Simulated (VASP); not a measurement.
# Cd2CuO3 (P6/mmm) in VASP: notebook

One crystal, Cd2CuO3, is run at these levels: PBE; tasks: relaxation of cell and atoms.

Program: VASP 6.6.1. These are calculated values, not measurements. Logs are shortened: lines on timing, memory, paths and dates and some standing lists are left out, and cuts for length are marked.

## Step 1: The crystal as given

It takes space group P6/mmm (No. 191, hexagonal). The conventional cell has a = 5.098 Å, b = 5.098 Å, c = 3.965 Å, α = 90.00°, β = 90.00°, γ = 120.00°. Around Cd (site symmetry -6m2) lie 6 O at 2.47 Å. Around Cu (site symmetry 6/mmm) lie 6 Cd at 2.94 Å and 12 O at 3.23 Å. O (site symmetry mmm) is surrounded by 4 Cd at 2.47 Å and 4 O at 2.55 Å.

The cell was built by a generator and needn't be a form met in nature.

## Step 2: Relaxation of cell and atoms, PBE

INCAR reads:

```
PREC     = Normal         # precision mode
ENCUT    = 520            # plane-wave cutoff, eV
EDIFF    = 1E-4           # SCF threshold, eV
ISMEAR   = 0              # smearing method
SIGMA    = 0.15           # smearing width, eV
LREAL    = False          # projectors in reciprocal space
LASPH    = True           # aspherical terms in the spheres
NELM     = 60             # most SCF steps
ALGO     = Fast           # electronic algorithm
ISIF     = 3              # what is computed and relaxed
LWAVE    = False          # write WAVECAR
LCHARG   = False          # write CHGCAR
GGA      = PE             # functional
IBRION   = 2              # ionic algorithm
NSW      = 24             # ionic steps
EDIFFG   = -0.08          # ionic threshold
```

KPOINTS reads:

```
Automatic mesh
0
Gamma
  3 3 4
```

POSCAR reads:

```
Cd2CuO3
1.0
    5.0983866000      0.0000000000      0.0000000000
   -2.5491933000      4.4153323100      0.0000000000
    0.0000000000      0.0000000000      3.9654206500
Cd Cu O
2 1 3
Direct
    0.3333333300      0.6666666700      0.0000000000
    0.6666666700      0.3333333300      0.0000000000
    0.0000000000      0.0000000000      0.0000000000
    0.5000000000      0.0000000000      0.5000000000
    0.5000000000      0.5000000000      0.5000000000
    0.0000000000      0.5000000000      0.5000000000
```

Potentials or basis: VASP PAW PBE potentials, release 64 (Cd, Cu, O).

On the command line:

```console
cat potpaw_PBE.64/Cd/POTCAR potpaw_PBE.64/Cu/POTCAR potpaw_PBE.64/O/POTCAR > POTCAR
mpirun -np 1 vasp_std > vasp.out
```

OUTCAR:

```text
PREC = Normal
   ENCUT = 520
   EDIFF = 1E-4
   ISMEAR = 0
   LREAL = False
   LASPH = True
   NELM = 60
   ISIF = 3
   GGA = PE
   IBRION = 2
   NSW = 24
   EDIFFG = -0.08

 ion  position               nearest neighbor table
   1  0.333  0.667  0.000-   4 2.47   4 2.47   6 2.47   6 2.47   5 2.47   5 2.47   2 2.94   3 2.94
                             2 2.94   3 2.94   3 2.94   2 2.94
   2  0.667  0.333  0.000-   4 2.47   4 2.47   6 2.47   6 2.47   5 2.47   5 2.47   1 2.94   3 2.94
                             1 2.94   3 2.94   3 2.94   1 2.94
   3  0.000  0.000  0.000-   1 2.94   2 2.94   1 2.94   2 2.94   2 2.94   1 2.94
   4  0.500  0.000  0.500-   1 2.47   2 2.47   1 2.47   2 2.47
   5  0.500  0.500  0.500-   1 2.47   2 2.47   1 2.47   2 2.47
   6  0.000  0.500  0.500-   1 2.47   2 2.47   1 2.47   2 2.47

  LATTYP: Found a hexagonal cell.
 ALAT       =     5.0983866000
 C/A-ratio  =     0.7777795136

  Lattice vectors:

 A1 = (   5.0983866000,   0.0000000000,   0.0000000000)
 A2 = (  -2.5491933000,   4.4153323100,   0.0000000000)
 A3 = (   0.0000000000,   0.0000000000,   3.9654206500)

Analysis of symmetry for initial positions (statically):
=====================================================================
 Subroutine PRICEL returns:
 Original cell was already a primitive cell.

 Routine SETGRP: Setting up the symmetry group for a
 hexagonal supercell.

 Subroutine GETGRP returns: Found 24 space group operations
 (whereof 24 operations were pure point group operations)
 out of a pool of 24 trial point group operations.

The static configuration has the point symmetry D_6h.

Analysis of symmetry for dynamics (positions and initial velocities):
=====================================================================
 Subroutine PRICEL returns:
 Original cell was already a primitive cell.

 Routine SETGRP: Setting up the symmetry group for a
 hexagonal supercell.

 Subroutine GETGRP returns: Found 24 space group operations
 (whereof 24 operations were pure point group operations)
 out of a pool of 24 trial point group operations.

The dynamic configuration has the point symmetry D_6h.

 Subroutine INISYM returns: Found 24 space group operations
 (whereof 24 operations are pure point group operations),
 and found     1 'primitive' translations

----------------------------------------------------------------------------------------

                                     Primitive cell

  volume of cell :      89.2659

[... 86 lines left out ...]
   ISIF   =      3    stress and relaxation
   ISYM   =      2    0-nonsym 1-usesym 2-fastsym
   POTIM  = 0.5000    time-step for ionic-motion
   TEBEG  =    0.0;   TEEND  =   0.0 temperature during run
   PSTRESS=    0.0 pullay stress
   NELECT =      53.0000    total number of electrons
   NUPDOWN=      -1.0000    fix difference up-down
   EMIN   =  10.00;   EMAX   =-10.00  energy-range for DOS
   EFERMI =   0.00;   METHOD = LEGACY
   ISMEAR =     0;   SIGMA  =   0.15  broadening in eV -4-tet -1-fermi 0-gaus
   EFERMI_NEDOS =   21; number of points for ismear=-14 and -15
   IALGO  =     68    algorithm
   IMIX   =      4    mixing-type and parameters
     AMIX     =   0.40;   BMIX     =  1.00
     AMIX_MAG =   1.60;   BMIX_MAG =  1.00
  volume/ion in A,a.u.               =      14.88       100.40
  Fermi-wavevector in a.u.,A,eV,Ry     =   1.375957  2.600182 25.759348  1.893259
  Thomas-Fermi vector in A             =   2.501246
   LORBIT       =      0    0 simple, 1 ext, 2 COOP (PROOUT), +10 PAW based schemes
   GGA     = PE    functional components
   LHFCALC =     F    Hartree Fock is set to
   AEXX    =    0.0000 exact exchange contribution
   IVDW    =     0    specifies the selected vdW correction
   LEPSILON=     F    determine dielectric tensor
   LRPA    =     F    only Hartree local field effects (RPA)
 conjugate gradient relaxation of ions
 non-spin polarized calculation
 RMM-DIIS sequential band-by-band and
 Gauss-broadening in eV      SIGMA  =   0.15
  energy-cutoff  :      520.00
  volume of cell :       89.27
 maximum number of plane-waves:      2438
   NGX = 19   NGY = 19   NGZ = 15

--------------------------------------- Ionic step        1  -------------------------------------------

 number of electron      52.9999995 magnetization

 Free energy of the ion-electron system (eV)
  ---------------------------------------------------
  ext. energy  EPLUGINS =         0.00000000
  ---------------------------------------------------
  free energy    TOTEN  =       -18.01966916 eV

  energy without entropy =      -17.96381315  energy(sigma->0) =      -17.99174115

------------------------ aborting loop because EDIFF is reached ----------------------------------------

  FORCE on cell =-STRESS in cart. coord.  units (eV):
  Direction    XX          YY          ZZ          XY          YZ          ZX
  --------------------------------------------------------------------------------------
  -------------------------------------------------------------------------------------
  Total        1.9478150      1.9478150    -15.1441140      0.0000000      0.0000000      0.0000000
  in kB       34.9601157     34.9601156   -271.8122519      0.0000000      0.0000000      0.0000000
  external PRESSURE =     -67.2973402 kB  Pullay stress =       0.0000000 kB
[... 101 lines left out ...]
  FREE ENERGIE OF THE ION-ELECTRON SYSTEM (eV)
  ---------------------------------------------------
  free  energy   TOTEN  =       -19.6537006422 eV

  energy  without entropy=      -19.6033798705  energy(sigma->0) =      -19.62854026

[... ionic steps 4 to 9 ...]

--------------------------------------- Ionic step       10  -------------------------------------------

 number of electron      53.0000066 magnetization

------------------------ aborting loop because EDIFF is reached ----------------------------------------
[... 75 lines left out ...]
--------------------------------------- Ionic step       12  -------------------------------------------

 number of electron      53.0000023 magnetization

 Free energy of the ion-electron system (eV)
  ---------------------------------------------------
  ext. energy  EPLUGINS =         0.00000000
  ---------------------------------------------------
  free energy    TOTEN  =       -20.53106356 eV

  energy without entropy =      -20.49574858  energy(sigma->0) =      -20.51340607

 E-fermi :   1.1899     XC(G=0): -10.5879

 val. band max:        1.0652305882   @ k =   0.0000   0.0000   0.2500
 cond. band min:       1.2599088558   @ k =   0.3333   0.3333   0.0000
 fundamental gap:      0.1946782676
 Fermi energy:         1.1898769534

 k-point     1 :       0.0000    0.0000    0.0000
  band No.  band energies     occupation
      1     -16.0832      2.00000
      2     -15.2037      2.00000
      3     -15.2037      2.00000
      4      -6.6707      2.00000
      5      -5.8406      2.00000
      6      -5.6515      2.00000
[... 328 lines left out ...]
  FREE ENERGIE OF THE ION-ELECTRON SYSTEM (eV)
  ---------------------------------------------------
  free  energy   TOTEN  =       -20.5310635553 eV

  energy  without entropy=      -20.4957485788  energy(sigma->0) =      -20.51340607

 reached required accuracy - stopping structural energy minimisation
```

OSZICAR:

```text
N       E                     dE             d eps       ncg     rms          rms(c)
DAV:   1     0.545152623025E+03    0.54515E+03   -0.26619E+04   558   0.196E+03
DAV:   2     0.362198309719E+02   -0.50893E+03   -0.49278E+03   614   0.487E+02
DAV:   3    -0.256891151303E+02   -0.61909E+02   -0.58812E+02   734   0.161E+02
[... 125 lines left out ...]
RMM:   2    -0.205417968016E+02    0.53389E-01   -0.11491E-01   598   0.357E+00    0.752E-01
RMM:   3    -0.205331325288E+02    0.86643E-02   -0.27976E-02   655   0.153E+00    0.508E-01
RMM:   4    -0.205317710778E+02    0.13615E-02   -0.12202E-02   622   0.881E-01    0.266E-01
RMM:   5    -0.205310328099E+02    0.73827E-03   -0.47484E-03   521   0.743E-01    0.109E-01
RMM:   6    -0.205310635553E+02   -0.30745E-04   -0.90994E-04   446   0.238E-01
  12 F= -.20531064E+02 E0= -.20513406E+02  d E =-.197389E-02
```

Run time: 2.2 min. Hardware: 1 thread of Intel Xeon Platinum 8259CL at 2.50GHz (Skylake/Cascade Lake), shared host; peak memory 0.16 GiB.

Results:

| Item | Value |
| --- | --- |
| Free energy | -20.5311 eV |
| Relaxed volume | 14.70 Å³/atom |
| Relaxed cell | a = 5.771 Å, b = 5.771 Å, c = 3.058 Å, α = 90.00°, β = 90.00°, γ = 120.00° |
| Space group after relaxing (to 0.05 Å) | P6/mmm (No. 191) |
| Energy gained by relaxing | 418.6 meV/atom |
| Ionic steps | 12 |
| Pressure after relaxing | 0.0 GPa |
| Band gap on the k mesh | none (metal or under the smearing width) |

The path:
```
step  energy change (eV)  largest force (eV/Å)  pressure (GPa)  volume (Å³)
   1              0.0000                0.0000           -6.73        89.27
   2             -1.4539                0.0000            5.54        80.87
   3             -1.6340                0.0000           13.12        77.38
   4             -2.4468                0.0000            3.99        84.87
   5             -2.4927                0.0000            0.71        88.18
   6             -2.5032                0.0000            1.55        87.26
   7             -2.5027                0.0000            2.03        87.44
   8             -2.4993                0.0000            1.08        87.81
   9             -2.5097                0.0000           -0.92        89.09
  10             -2.5099                0.0000           -1.23        88.91
  11             -2.5094                0.0000           -1.04        88.71
  12             -2.5114                0.0000            0.01        88.19
```

Final structure:
```xyz
6
Lattice="5.7710 0.0000 0.0000 -2.8855 4.9978 0.0000 0.0000 0.0000 3.0577" Properties=species:S:1:pos:R:3 pbc="T T T"
Cd    0.0000    3.3319    0.0000
Cd    2.8855    1.6659    0.0000
Cu    0.0000    0.0000    0.0000
O     2.8855    0.0000    1.5288
O     1.4428    2.4989    1.5288
O    -1.4428    2.4989    1.5288
```

Caveat: the k mesh is coarse (spacing up to 0.47 Å⁻¹), so the values aren't converged; an odd number of electrons without spin polarisation forces a metal; a magnetic or distorted state may lie lower; the run has no spin polarisation; semilocal functionals often make such compounds metallic where correlation or magnetic order opens a gap, which also shifts bond lengths; the relaxation stopped at a loose force limit of 0.08 eV/Å, so its end isn't a converged minimum. With open d or f shells a metallic result of PBE can be an artefact of self-interaction; +U or a hybrid may open a gap.

## Step 3: Relaxation of cell and atoms, PBE

This run uses another cell than the first one, of 17.48 Å³/atom, 1.175 times its volume.

INCAR is that of step 2.

KPOINTS reads:

```
Automatic mesh
0
Gamma
  4 4 2
```

POSCAR reads:

```
Cd2CuO3
1.0
    4.2347968700      0.0000000000      0.0000000000
   -2.1173984300      3.6674416700      0.0000000000
    0.0000000000      0.0000000000      6.7544462100
Cd Cu O
2 1 3
Direct
    0.0000000000      0.0000000000      0.2057328500
    0.0000000000      0.0000000000      0.7942671500
    0.0000000000      0.0000000000      0.5000000000
    0.5000000000      0.0000000000      0.0000000000
    0.0000000000      0.5000000000      0.0000000000
    0.5000000000      0.5000000000      0.0000000000
```

Potentials or basis: VASP PAW PBE potentials, release 64 (Cd, Cu, O).

On the command line:

```console
cat potpaw_PBE.64/Cd/POTCAR potpaw_PBE.64/Cu/POTCAR potpaw_PBE.64/O/POTCAR > POTCAR
mpirun -np 1 vasp_std > vasp.out
```

It took 3.2 min on 1 thread of Intel Xeon Platinum 8259CL at 2.50GHz (Skylake/Cascade Lake), shared host; peak memory 0.18 GiB.

The run converged. Its results:

| Quantity | Value |
| --- | --- |
| Free energy | -16.0465 eV |
| Relaxed volume | 19.47 Å³/atom |
| Relaxed cell | a = 4.137 Å, b = 4.137 Å, c = 7.881 Å, α = 90.00°, β = 90.00°, γ = 120.00° |
| Space group after relaxing (to 0.05 Å) | P6/mmm (No. 191) |
| Energy gained by relaxing | 561.5 meV/atom |
| Ionic steps | 20 |
| Pressure after relaxing | -0.3 GPa |
| Largest force after relaxing | 0.073 eV/Å |
| Band gap on the k mesh | none (metal or under the smearing width) |

Forces on the atoms (eV/Å):
```
Cd   0.000  0.000  0.073
Cd   0.000  0.000 -0.073
Cu   0.000  0.000  0.000
O    0.000  0.000  0.000
O    0.000  0.000  0.000
O    0.000  0.000  0.000
```

Stress tensor (GPa, compression positive):
```
-0.25  0.00  0.00
 0.00 -0.25  0.00
 0.00  0.00 -0.39
```

The path:
| step | energy change (eV) | largest force (eV/Å) | pressure (GPa) | volume (Å³) |
| --- | --- | --- | --- | --- |
| 1 | 0.0000 | 8.9122 | 19.27 | 104.90 |
| 2 | 27.1790 | 4.2316 | 0.04 | 136.48 |
| 3 | 4.0235 | 2.3657 | -0.62 | 129.64 |
| 4 | -2.7559 | 2.3414 | -1.02 | 126.83 |
| 5 | -3.1464 | 0.8325 | 2.53 | 115.91 |
| 6 | -3.1992 | 1.4839 | 1.14 | 119.21 |
| 7 | -3.2098 | 1.3397 | 1.04 | 118.38 |
| 8 | -3.2114 | 1.2712 | 1.37 | 118.06 |
| 9 | -3.3302 | 0.2810 | -1.63 | 120.94 |
| 10 | -3.3308 | 0.2047 | -1.75 | 121.11 |
| 11 | -3.3611 | 0.1749 | -0.28 | 118.14 |
| 12 | -3.3652 | 0.1655 | -0.23 | 117.26 |
| 13 | -3.3668 | 0.1447 | 0.49 | 115.52 |
| 14 | -3.3672 | 0.1725 | 0.82 | 115.83 |
| 15 | -3.3670 | 0.1702 | 0.61 | 116.55 |
| 16 | -3.3663 | 0.1868 | 0.32 | 116.90 |
| 17 | -3.3665 | 0.1416 | -0.26 | 116.82 |
| 18 | -3.3669 | 0.1314 | 0.42 | 116.64 |
| 19 | -3.3693 | 0.0167 | -0.88 | 116.83 |
| 20 | -3.3693 | 0.0734 | -0.29 | 116.82 |

Final structure:
```yaml
crystal:
  lattice:
    - [4.13717, 0.00000, 0.00000]
    - [-2.06858, 3.58289, 0.00000]
    - [0.00000, 0.00000, 7.88071]
  atoms:
    - { symbol: Cd, position: [0.00000, 0.00000, 0.18271] }
    - { symbol: Cd, position: [0.00000, 0.00000, 0.81729] }
    - { symbol: Cu, position: [0.00000, 0.00000, 0.50000] }
    - { symbol: O, position: [0.50000, 0.00000, 0.00000] }
    - { symbol: O, position: [0.00000, 0.50000, 0.00000] }
    - { symbol: O, position: [0.50000, 0.50000, 0.00000] }
```

Levels at points of the mesh, in eV from the Fermi level:
```
           k point  band 24  band 25  band 26  band 27  band 28  band 29  band 30  band 31
(0.00, 0.00, 0.00)    -0.81    -0.81    -0.09     0.76     1.17     1.92     1.92     6.99
(0.50, 0.00, 0.00)    -0.97    -0.95    -0.70    -0.36     0.66     1.56     1.71     4.23
(0.00, 0.00, 0.50)    -0.97    -0.81    -0.81     0.76     1.92     1.92     3.25     4.76
(0.50, 0.00, 0.50)    -0.98    -0.95    -0.70    -0.30     0.47     1.71     2.09     3.73
```

Caveat: the k mesh is coarse (spacing up to 0.47 Å⁻¹), so the values aren't converged; an odd number of electrons without spin polarisation forces a metal; a magnetic or distorted state may lie lower; the run has no spin polarisation; semilocal functionals often make such compounds metallic where correlation or magnetic order opens a gap, which also shifts bond lengths; the relaxation stopped at a loose force limit of 0.08 eV/Å, so its end isn't a converged minimum.

## Step 4: Relaxation of cell and atoms, PBE

This run uses another cell than the first one, of 14.01 Å³/atom, 0.942 times its volume.

INCAR is that of step 3.

KPOINTS reads:

```
Automatic mesh
0
Gamma
  5 5 2
```

POSCAR reads:

```
Cd2CuO3
1.0
    3.4100000000      0.0000000000      0.0000000000
   -1.7050000000      2.9531466300      0.0000000000
    0.0000000000      0.0000000000      8.3500000000
Cd Cu O
2 1 3
Direct
    0.6666666700      0.3333333300      0.6600000000
    0.3333333300      0.6666666700      0.3400000000
    0.0000000000      0.0000000000      0.0000000000
    0.6666666700      0.3333333300      0.1500000000
    0.3333333300      0.6666666700      0.8500000000
    0.0000000000      0.0000000000      0.5000000000
```

On the command line:

```console
cat potpaw_PBE.64/Cd/POTCAR potpaw_PBE.64/Cu/POTCAR potpaw_PBE.64/O/POTCAR > POTCAR
mpirun -np 1 vasp_std > vasp.out
```

Run time: 1.7 min. Hardware: 1 thread of Intel Xeon Platinum 8259CL at 2.50GHz (Skylake/Cascade Lake), shared host; peak memory 0.17 GiB.

Results (log left out):

```
Free energy                            : -24.5214 eV
Relaxed volume                         : 12.37 Å³/atom
Relaxed cell                           : a = 3.286 Å, b = 3.286 Å, c = 7.939 Å, α = 90.00°, β = 90.00°, γ = 120.00°
Space group after relaxing (to 0.05 Å) : P-3m1 (No. 164)
Energy gained by relaxing              : 116.1 meV/atom
Ionic steps                            : 10
Pressure after relaxing                : -0.5 GPa
Largest force after relaxing           : 0.022 eV/Å
Band gap on the k mesh                 : none (metal or under the smearing width)
```

Forces in eV/Å, atoms in the order of the input:
```
Cd   0.000  0.000 -0.010
Cd   0.000  0.000  0.010
Cu   0.000  0.000  0.000
O    0.000  0.000  0.022
O    0.000  0.000 -0.022
O    0.000  0.000  0.000
```

Stress tensor (GPa, compression positive):
```
-0.58  0.00  0.00
 0.00 -0.58  0.00
 0.00  0.00 -0.45
```

The path:
| step | energy change (eV) | largest force (eV/Å) | pressure (GPa) | volume (Å³) |
| --- | --- | --- | --- | --- |
| 1 | 0.0000 | 1.3931 | -11.29 | 84.09 |
| 2 | -0.5389 | 1.0447 | 3.63 | 72.63 |
| 3 | -0.5415 | 1.0890 | 1.79 | 73.30 |
| 4 | -0.5413 | 1.0526 | 0.96 | 73.09 |
| 5 | -0.5405 | 1.0390 | 1.12 | 72.86 |
| 6 | -0.6399 | 0.5070 | 1.61 | 73.12 |
| 7 | -0.6601 | 0.5233 | 1.22 | 73.27 |
| 8 | -0.6616 | 0.5253 | 0.43 | 73.31 |
| 9 | -0.6908 | 0.2394 | 0.54 | 73.79 |
| 10 | -0.6966 | 0.0224 | -0.54 | 74.23 |

Final structure:
```
Cd Cu O
1.0
     3.28562    0.00000    0.00000
    -1.64281    2.84543    0.00000
     0.00000    0.00000    7.93941
Cd Cu O
2 1 3
Direct
  0.66667 0.33333 0.68000
  0.33333 0.66667 0.32000
  0.00000 0.00000 0.00000
  0.66667 0.33333 0.13593
  0.33333 0.66667 0.86407
  0.00000 0.00000 0.50000
```

Levels at points of the mesh, in eV from the Fermi level:
```tsv
k point	band 22	band 23	band 24	band 25	band 26	band 27	band 28	band 29	band 30	band 31
(0.00, 0.00, 0.00)	-1.82	-1.45	-1.14	-1.14	-0.74	0.22	0.22	3.17	3.54	7.73
(0.00, 0.00, 0.50)	-1.77	-1.40	-1.36	-1.36	0.26	0.26	0.88	1.51	4.28	7.12
```

Caveat: the k mesh is coarse (spacing up to 0.43 Å⁻¹), so the values aren't converged; an odd number of electrons without spin polarisation forces a metal; a magnetic or distorted state may lie lower; the run has no spin polarisation; semilocal functionals often make such compounds metallic where correlation or magnetic order opens a gap, which also shifts bond lengths; the relaxation stopped at a loose force limit of 0.08 eV/Å, so its end isn't a converged minimum.

[end of part 1 of 2]
